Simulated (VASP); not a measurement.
# From one sheet to two: 1T-ZrSe2 monolayer

Aim: relax 1T-ZrSe2 monolayer, place its levels against the vacuum, then find how two sheets stack and bind.

Main program and level: VASP 6.6.1; PBE with D3(BJ); plane waves and PAW (Zr_sv, Se), in the first sound run; inputs show where later runs differ.

Report form: the programs' logs are mostly left out.

## (1) Set-up

The cell holds 3 atoms: 1 Zr and 2 Se. Its edges and angles: a = 3.790 Å, b = 3.790 Å, c = 22.000 Å, α = 90.0°, β = 90.0°, γ = 120.0°. Vacuum lies along c.

## (2) Relaxing the monolayer

The sheet's cell relaxes in its plane with the atoms, while the vacuum is kept.

INCAR

```
SYSTEM = ZrSe2
PREC = Normal
ENCUT = 350
EDIFF = 1E-06
NELM = 120
ISMEAR = 0
SIGMA = 0.03
LREAL = .FALSE.
ALGO = Normal
GGA = PE
IVDW = 12
NBANDS = 18
LASPH = .TRUE.
LORBIT = 11
LWAVE = .FALSE.
LCHARG = .FALSE.
KPAR = 4
IBRION = 2
NSW = 50
ISIF = 3
EDIFFG = -0.015
POTIM = 0.4
IDIPOL = 3
LDIPOL = .TRUE.
DIPOL = 0.5 0.5 0.5
LATTICE_CONSTRAINTS = .TRUE. .TRUE. .FALSE.
```

POSCAR

```
ZrSe2
1.0
    3.7900000000      0.0000000000      0.0000000000
   -1.8950000000      3.2822362803      0.0000000000
    0.0000000000      0.0000000000     22.0000000000
Zr Se
1 2
Direct
    0.0000000000      0.0000000000      0.5000000000
    0.3333333333      0.6666666667      0.4318181818
    0.6666666667      0.3333333333      0.5681818182
```

KPOINTS

```
Automatic mesh
0
Gamma
9 9 1
0 0 0
```

Potentials, in the order of the species: Zr_sv and Se (PBE family, release 64).

Started as:

```console
$ mpirun -np 4 vasp_std
```

Run time: 63 s. Hardware: 4 MPI ranks of Intel Xeon Platinum 8259CL at 2.50GHz (Skylake/Cascade Lake), shared host; peak memory 0.83 GiB.

The gap is read on the k-mesh alone, so it is an upper bound where the band edges lie off the mesh. The run keeps the 12 symmetry operations of its start, so it cannot find a distortion of lower symmetry.

Step by step:

```
step  energy less that of the first step (eV)  largest force (eV/Å)  pressure (GPa)  volume (Å³)
   1                                   0.0000                0.8295            0.80       273.67
   2                                  -0.0355                0.2774           -0.17       279.91
   3                                  -0.0355                0.2823           -0.17       279.85
   4                                  -0.0547                0.1973           -0.12       276.08
   5                                  -0.0720                0.0130           -0.01       267.50
   6                                  -0.0721                0.0025           -0.02       268.10
```

```
cell as run  before  after  change
      a (Å)   3.790  3.751  -1.0 %
      b (Å)   3.790  3.751  -1.0 %
```

The atoms that moved most (Å, along periodic axes as changes of fractional coordinates times the final cell, across vacuum about the mean position):

```
atom     dx     dy      dz  length
 Se2  0.000  0.000  -0.097   0.097
 Se3  0.000  0.000   0.097   0.097
```

The relaxed structure:

```xyz
3
Lattice="3.7512 0.0000 0.0000 -1.8756 3.2486 0.0000 0.0000 0.0000 22.0000" Properties=species:S:1:pos:R:3
Zr    0.0000    0.0000   11.0000
Se    0.0000    2.1657    9.4029
Se    1.8756    1.0829   12.5971
```

This step gave:

| Item | Value |
| --- | --- |
| electronic cycles | 67 |
| electrons | 24 |
| free energy (TOTEN) | -20.40 eV |
| Fermi energy | -2.546 eV |
| metallic | no |
| dipole moment | 0, 0, 0 e·Å |
| gap on the k-mesh | 0.3841 eV |
| least direct gap on the k-mesh | 1.092 eV |

The run ended after 6 ionic steps, 0.072 eV below its first step, once forces and stress met EDIFFG = -0.015.

## (3) A second relaxation

The plane waves were chosen for the start cell, so the relaxation is repeated from its end.

Changes to INCAR since step 2:

```diff
@@ -18,3 +18,3 @@
 IBRION = 2
-NSW = 50
+NSW = 30
 ISIF = 3
```

POSCAR

```
ZrSe2
1.0
    3.7511859214      0.0000000000      0.0000000000
   -1.8755929607      3.2486223022      0.0000000000
    0.0000000000      0.0000000000     22.0000000000
Zr Se
1 2
Direct
    0.0000000000      0.0000000000      0.5000000000
    0.3333333333      0.6666666667      0.4274063467
    0.6666666667      0.3333333333      0.5725936533
```

KPOINTS is that of step 2.

Started as:

```console
$ mpirun -np 4 vasp_std
```

Run time: 17 s. Hardware: 4 MPI ranks; peak memory 0.82 GiB; 58 s of CPU time.

Little changed from the start: no atom moved by 0.005 Å and no cell edge by 0.1 %.

This step gave:

* electronic cycles: 20
* Fermi energy: -2.547 eV
* gap on the k-mesh: 0.3840 eV

The start already met the threshold, so nothing moved.

## (4) Vacuum level and density of states

A static run writes the electrostatic potential without exchange and correlation (LVHAR), which is flat in the vacuum and gives the level to count from. The dipole correction cancels the field that unlike faces would set up across the vacuum.

INCAR

```
SYSTEM = ZrSe2
PREC = Normal
ENCUT = 350
EDIFF = 1E-06
NELM = 120
ISMEAR = 0
SIGMA = 0.03
LREAL = .FALSE.
ALGO = Fast
GGA = PE
IVDW = 12
NBANDS = 18
LASPH = .TRUE.
LORBIT = 11
LWAVE = .FALSE.
LCHARG = .TRUE.
IDIPOL = 3
LDIPOL = .TRUE.
DIPOL = 0.5 0.5 0.5
LVHAR = .TRUE.
LVACPOTAV = .TRUE.
NEDOS = 1500
LELF = .TRUE.
```

POSCAR is that of step 3.

KPOINTS is that of step 3.

KPOINTS_OPT

```
Line mode
14
Line-mode
Reciprocal
  0.00000000   0.00000000   0.00000000 GAMMA
  0.50000000   0.00000000   0.00000000 M

  0.50000000   0.00000000   0.00000000 M
  0.33333333   0.33333333   0.00000000 K

  0.33333333   0.33333333   0.00000000 K
  0.00000000   0.00000000   0.00000000 GAMMA
```

Started as:

```console
$ mpirun -np 4 vasp_std
```

Run time: 31 s. Hardware: 4 MPI ranks; peak memory 0.61 GiB.

Numbers from this step:

```
electronic cycles                                 : 21
least gap on mesh and path                        : 0.3601 eV
least direct gap on mesh and path                 : 1.092 eV
vacuum levels                                     : 2.811, 2.811 eV
ionisation potentials of the upper and lower face : 5.507, 5.507 eV
electron affinities of the upper and lower face   : 5.147, 5.147 eV
```

Electronic bands along the path, in eV, zero at the valence-band top; v1 is the highest filled band, c1 the lowest empty one:

```
          point     v4     v3     v2     v1    c1    c2    c3    c4
              Γ  -2.51  -1.27   0.00   0.00  1.09  1.09  1.60  4.46
0.46 of the way  -2.42  -2.35  -0.92  -0.85  0.83  2.15  2.35  3.59
              M  -2.67  -2.49  -1.59  -1.06  0.36  2.65  3.05  4.75
0.54 of the way  -2.59  -2.44  -2.21  -1.68  1.26  2.59  2.70  4.11
              K  -3.51  -2.21  -2.21  -2.08  1.90  2.40  2.40  4.42
0.46 of the way  -2.92  -2.17  -1.93  -0.99  1.39  1.77  2.84  3.69
              Γ  -2.51  -1.27   0.00   0.00  1.09  1.09  1.60  4.46
```

Of the projections kept (Zr, Se), the largest for each band there; the rest of the weight can lie on other orbitals:

```
point       v4       v3       v2       v1       c1       c2       c3       c4
    Γ  Se 0.52  Se 0.99  Se 0.98  Se 0.98  Zr 0.95  Zr 0.95  Zr 0.83  Zr 0.56
    M  Se 0.63  Se 0.58  Se 0.95  Se 0.95  Zr 0.79  Zr 0.99  Zr 0.95  Zr 0.67
    K  Se 0.75  Se 0.72  Se 0.72  Se 0.92  Zr 0.94  Zr 0.80  Zr 0.80  Zr 0.79
    Γ  Se 0.52  Se 0.99  Se 0.98  Se 0.98  Zr 0.95  Zr 0.95  Zr 0.83  Zr 0.56
```

Zero at the Fermi level. Table of planar average of the electrostatic potential by height:

```
height (Å)  planar average of the electrostatic potential (eV)
       0.0                                                5.36
       0.5                                                5.36
       1.0                                                5.36
       1.5                                                5.36
       2.0                                                5.36
       2.5                                                5.36
       3.0                                                5.36
       3.5                                                5.36
       4.0                                                5.36
       4.5                                                5.36
       5.0                                                5.36
       5.5                                                5.36
       6.0                                                5.36
       6.5                                                5.35
       7.0                                                5.33
       7.5                                                5.22
       8.0                                                4.74
       8.5                                                2.59
       9.0                                               -4.70
       9.5                                               -7.15
      10.0                                               -6.12
      10.5                                               -9.43
      11.0                                               -13.6
      11.5                                               -9.43
      12.0                                               -6.12
      12.5                                               -7.15
      13.0                                               -4.70
      13.5                                                2.59
      14.0                                                4.74
      14.5                                                5.22
      15.0                                                5.33
      15.5                                                5.35
      16.0                                                5.36
      16.5                                                5.36
      17.0                                                5.36
      17.5                                                5.36
      18.0                                                5.36
      18.5                                                5.36
      19.0                                                5.36
      19.5                                                5.36
      20.0                                                5.36
      20.5                                                5.36
      21.0                                                5.36
      21.5                                                5.36
```

Density of states in the PAW spheres, an atom over height of the layer and energy from the Fermi level.

Ten even steps from '_' (0.00 states/eV) to '@' (1.11 states/eV), each cell a mean:
```
__--__
______
______
..__..
##::##
**::**
==..==
******
@@@@@@
------
##++##
==--==
::::::
______
______
______
______
______
______
______
______
______
```
Columns: height of the layer (Å) from 9.4 to 12.6; rows upwards: energy from the Fermi level (eV) from -7.9 to 0.5.

ELF in the ca plane at fractional y = 0.000, with atoms of Zr within 0.2 Å of it. It is the smooth field of the valence electrons, not physical close to the nuclei.

Ten even steps from '0' (0.00) to '9' (0.80), each cell a mean:
```
00000000000000000001115999830110000000000000
00000000000000000123323798523331000000000000
00000000000000001357763233247765210000000000
00000000002000014689996312479997531000000000
00000000000000025799998523699998641000000000
00000000000000024799997422689998631000200000
00000000000000012578874211368886420000000000
00000000000000001235532466324543100000000000
00000000000000000012114999721210000000000000
00000000000000000000016989930000000000000000
```
Columns run along c (16.0 Å, from fractional 0.10 to 0.83 of the cell), rows up along a (3.8 Å). Atoms in or near the plane, at fractional coordinates: Zr at (0.50, 0.00).

Valence density in the ca plane at fractional y = 0.000, with atoms of Zr within 0.2 Å of it. It is the smooth field of the valence electrons, not physical close to the nuclei.

Ten steps, logarithmic in the rise over the least value, from '0' (0.0 e/Å³) to '9' (5.5 e/Å³), each cell a mean:
```
00000000000000000011247999732110000000000000
00000000000000000112235787532211000000000000
00000000000000000123333454333321000000000000
00000000000000001233433323334332100000000000
00000000000000001234443222344432100000000000
00000000000000001234443222344432100000000000
00000000000000000123333333333321000000000000
00000000000000000122334666433211000000000000
00000000000000000011236898632110000000000000
00000000000000000011247999742110000000000000
```
Columns run along c (16.0 Å, from fractional 0.10 to 0.83 of the cell), rows up along a (3.8 Å). Atoms in or near the plane, at fractional coordinates: Zr at (0.50, 0.00).

The map of layer states is cut here 0.5 eV above the Fermi level, so it leaves out the states above that.

The vacuum level lies 5.51 eV above the highest filled level at the upper face; both faces agree, as the slab has next to no dipole.

The program found no field-free point at its default tolerance, but its printed level agrees with the flat part of the planar average.

## (5) The slab in a field, field -0.1

A field across the slab, with the atoms held, gives the electronic response: the dipole changes linearly with the field, and the energy has a linear term from the slab's own dipole and a quadratic one from its polarisability.

Changes to INCAR since step 4:

```diff
@@ -15,3 +15,4 @@
 LWAVE = .FALSE.
-LCHARG = .TRUE.
+LCHARG = .FALSE.
+KPAR = 4
 IDIPOL = 3
@@ -19,5 +20,2 @@
 DIPOL = 0.5 0.5 0.5
-LVHAR = .TRUE.
-LVACPOTAV = .TRUE.
-NEDOS = 1500
-LELF = .TRUE.
+EFIELD = -0.1
```

POSCAR is that of step 4.

KPOINTS is that of step 4.

Started as:

```console
$ mpirun -np 4 vasp_std
```

It took 20 s on 4 MPI ranks; peak memory 0.79 GiB.

This step gave:

| Property | Result |
| --- | --- |
| electronic cycles | 23 |
| Fermi energy | -2.544 eV |
| dipole moment | 0, 0, -0.03549 e·Å |

VASP counts the dipole in electrons times Å, so a positive number points the physical dipole along −c. A positive EFIELD is likewise a physical field along −c.

Energy at zero smearing: -20.40072 eV.

## (6) The slab in a field, field 0.1

Changes to INCAR since step 5:

```diff
@@ -20,2 +20,2 @@
 DIPOL = 0.5 0.5 0.5
-EFIELD = -0.1
+EFIELD = 0.1
```

POSCAR is that of step 5.

KPOINTS is that of step 5.

Started as:

```console
$ mpirun -np 4 vasp_std
```

The job ended after 21 s (4 MPI ranks; peak memory 0.79 GiB).

This step gave:

```
electronic cycles : 22
Fermi energy      : -2.546 eV
dipole moment     : 0, 0, 0.03548 e·Å
```

Energy at zero smearing: -20.40072 eV.

## (7) With spin-orbit coupling

This step: PBE with D3(BJ), spin-orbit coupling; plane waves and PAW (Zr_sv, Se) (VASP 6.6.1).

For heavy elements spin-orbit coupling shifts the highest filled levels.

Changes to INCAR since step 6:

```diff
@@ -11,5 +11,9 @@
 IVDW = 12
-NBANDS = 18
+LNONCOLLINEAR = .TRUE.
+MAGMOM = 0 0 0 0 0 0 0 0 0
+NBANDS = 36
+GGA_COMPAT = .FALSE.
 LASPH = .TRUE.
-LORBIT = 11
+LSORBIT = .TRUE.
+LMAXMIX = 4
 LWAVE = .FALSE.
@@ -20,2 +24 @@
 DIPOL = 0.5 0.5 0.5
-EFIELD = 0.1
```

POSCAR is that of step 6.

KPOINTS is that of step 6.

KPOINTS_OPT is that of step 4.

Started as:

```console
$ mpirun -np 4 vasp_ncl
```

It took 2.6 min on 4 MPI ranks; peak memory 1.7 GiB.

This step gave:

* electronic cycles: 23
* free energy (TOTEN): -20.51 eV
* Fermi energy: -2.426 eV
* least gap on mesh and path: 0.2041 eV
* least direct gap on mesh and path: 0.9294 eV
* dipole moment: 0, 0, 0 e·Å

On-site spin-orbit energy by atom:

```
atom  on-site spin-orbit energy (eV)
 Zr1                          -0.141
 Se2                          -0.039
 Se3                          -0.039
```

The electronic bands at the labelled points (eV, zero at the valence-band top; v1 is the highest filled band, c1 the lowest empty one):

```
          point     v4     v3     v2     v1    c1    c2    c3    c4
              Γ  -0.29  -0.29   0.00   0.00  0.93  0.93  0.94  0.94
0.46 of the way  -1.16  -1.16  -0.93  -0.93  0.67  0.67  1.99  1.99
              M  -1.78  -1.78  -1.18  -1.18  0.20  0.20  2.49  2.49
0.54 of the way  -2.39  -2.39  -1.82  -1.82  1.10  1.10  2.43  2.43
              K  -2.37  -2.37  -2.20  -2.20  1.74  1.74  2.19  2.19
0.46 of the way  -2.09  -2.09  -1.13  -1.13  1.23  1.23  1.62  1.62
              Γ  -0.29  -0.29   0.00   0.00  0.93  0.93  0.94  0.94
```

On this path the gap is indirect, 0.20 eV, with the valence top at Γ and the conduction bottom at M. The least direct gap is 0.93 eV.

## (8) A rigid stacking

This step: PBE with D3(BJ); plane waves and PAW (Zr_sv, Se) (VASP 6.6.1).

System of this step: bilayer of 1T-ZrSe2 monolayer. The cell holds 6 atoms: 2 Zr and 4 Se. Its edges and angles: a = 3.751 Å, b = 3.751 Å, c = 26.488 Å, α = 90.0°, β = 90.0°, γ = 120.0°. upper sheet same orientation, shifted by (0.00, 0.00). Vacuum lies along c.

Two rigid sheets are set at a typed distance in several high-symmetry stackings, to find where to start. The upper sheet is shifted or turned in the plane and never flipped over.

INCAR

```
SYSTEM = ZrSe2
PREC = Normal
ENCUT = 350
EDIFF = 1E-05
NELM = 120
ISMEAR = 0
SIGMA = 0.03
LREAL = .FALSE.
ALGO = Fast
GGA = PE
IVDW = 12
NBANDS = 30
LASPH = .TRUE.
LORBIT = 11
LWAVE = .FALSE.
LCHARG = .FALSE.
KPAR = 4
IDIPOL = 3
LDIPOL = .TRUE.
DIPOL = 0.5 0.5 0.5
```

POSCAR

```
ZrSe2
1.0
    3.7511859214      0.0000000000      0.0000000000
   -1.8755929607      3.2486223022      0.0000000000
    0.0000000000      0.0000000000     26.4882414904
Zr Se
2 4
Direct
    0.0000000000      0.0000000000      0.3811902900
    0.0000000000      0.0000000000      0.6188097100
    0.3333333300      0.6666666700      0.3208971000
    0.6666666700      0.3333333300      0.4414834700
    0.3333333300      0.6666666700      0.5585165300
    0.6666666700      0.3333333300      0.6791029000
```

KPOINTS is that of step 7.

Started as:

```console
$ mpirun -np 4 vasp_std
```

Run time: 36 s. Hardware: 4 MPI ranks; peak memory 0.92 GiB.

Numbers from this step:

```
electrons                      : 48
free energy (TOTEN)            : -41.11 eV
Fermi energy                   : -0.6705 eV
gap on the k-mesh              : 0.3064 eV
least direct gap on the k-mesh : 1.061 eV
```

Force by atom:

```
atom  x (eV/Å)  y (eV/Å)  z (eV/Å)    size
 Zr1    0.0000    0.0000    0.0496  0.0496
 Zr2    0.0000    0.0000   -0.0496  0.0496
 Se3    0.0000    0.0000    0.0007  0.0007
 Se4    0.0000    0.0000    0.0541  0.0541
 Se5    0.0000    0.0000   -0.0541  0.0541
 Se6    0.0000    0.0000   -0.0007  0.0007
```

Energy at zero smearing: -41.11164 eV.

## (9) A rigid stacking

INCAR is that of step 8.

POSCAR

```
ZrSe2
1.0
    3.7511859214      0.0000000000      0.0000000000
   -1.8755929607      3.2486223022      0.0000000000
    0.0000000000      0.0000000000     26.4882414904
Zr Se
2 4
Direct
    0.0000000000      0.0000000000      0.3811902900
    0.3333333300      0.6666666700      0.6188097100
    0.3333333300      0.6666666700      0.3208971000
    0.6666666700      0.3333333300      0.4414834700
    0.6666666700      0.3333333300      0.5585165300
    0.0000000000      1.0000000000      0.6791029000
```

KPOINTS is that of step 8.

Started as:

```console
$ mpirun -np 4 vasp_std
```

Elapsed: 34 s, on 4 MPI ranks; peak memory 0.92 GiB; 1.9 min of CPU time.

Energy at zero smearing: -40.97138 eV.

## (10) A rigid stacking

INCAR is that of step 9.

POSCAR

```
ZrSe2
1.0
    3.7511859214      0.0000000000      0.0000000000
   -1.8755929607      3.2486223022      0.0000000000
    0.0000000000      0.0000000000     26.4882414904
Zr Se
2 4
Direct
    0.0000000000      0.0000000000      0.3811902900
    0.6666666700      0.3333333300      0.6188097100
    0.3333333300      0.6666666700      0.3208971000
    0.6666666700      0.3333333300      0.4414834700
    1.0000000000      0.0000000000      0.5585165300
    0.3333333300      0.6666666700      0.6791029000
```

KPOINTS is that of step 9.

Started as:

```console
$ mpirun -np 4 vasp_std
```

Elapsed: 36 s, on 4 MPI ranks; peak memory 0.93 GiB; 2.1 min of CPU time.

Energy at zero smearing: -41.07899 eV.

## (11) A rigid stacking

INCAR is that of step 10.

POSCAR

```
ZrSe2
1.0
    3.7511859214      0.0000000000      0.0000000000
   -1.8755929607      3.2486223022      0.0000000000
    0.0000000000      0.0000000000     26.4882414904
Zr Se
2 4
Direct
    0.0000000000      0.0000000000      0.3811902900
    0.0000000000      0.0000000000      0.6188097100
    0.3333333300      0.6666666700      0.3208971000
    0.6666666700      0.3333333300      0.4414834700
    0.6666666700      0.3333333300      0.5585165300
    0.3333333300      0.6666666700      0.6791029000
```

KPOINTS is that of step 10.

Started as:

```console
$ mpirun -np 4 vasp_std
```

Run time: 45 s. Hardware: 4 MPI ranks; peak memory 0.91 GiB.

Energy at zero smearing: -40.97259 eV.

## (12) A rigid stacking

INCAR is that of step 11.

POSCAR

```
ZrSe2
1.0
    3.7511859214      0.0000000000      0.0000000000
   -1.8755929607      3.2486223022      0.0000000000
    0.0000000000      0.0000000000     26.4882414904
Zr Se
2 4
Direct
    0.0000000000      0.0000000000      0.3811902900
    0.3333333300      0.6666666700      0.6188097100
    0.3333333300      0.6666666700      0.3208971000
    0.6666666700      0.3333333300      0.4414834700
    0.0000000000      1.0000000000      0.5585165300
    0.6666666700      0.3333333300      0.6791029000
```

KPOINTS is that of step 11.

Started as:

```console
$ mpirun -np 4 vasp_std
```

It took 33 s on 4 MPI ranks; peak memory 0.91 GiB.

Energy at zero smearing: -41.09454 eV.

(Part 1 of 2 ends here.)

[Lines on the potential files, build, host, timing and source positions are cut from VASP's logs without a mark.]

[Logs are printed without paths, hosts, clocks, repeated set-up lines and the standing remarks that a program may print on its own settings, such as how far it seeks lower states.]

[Hosts, paths, dates, database ids (printed as entryN), source tags and the programs' standing remarks are cut or masked in the printed files.]

[Runs that stopped without an error message from VASP are left out.]

[In band tables of VASP the shares of atoms and orbitals are scaled to a sum of 1 inside the atoms' spheres.]
